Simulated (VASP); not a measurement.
Computed with r2SCAN meta-GGA, VASP's PBE PAW potentials (set 64) (plane waves; VASP 6.6.1).

Gaps are without spin-orbit coupling.

- volume per atom = 37.77 Å³/atom
- band gap (over mesh and band path) = 2.15 eV
- smallest direct gap (over mesh and band path) = 2.89 eV

### Question
Which relaxed crystal gives these values?
A. BaTiO3, R3m (160)
B. SrTe, Fm-3m (225)
C. AlGa3N4, P-43m (215)
D. BN, F-43m (216)

### Answer
B, SrTe, Fm-3m (225)
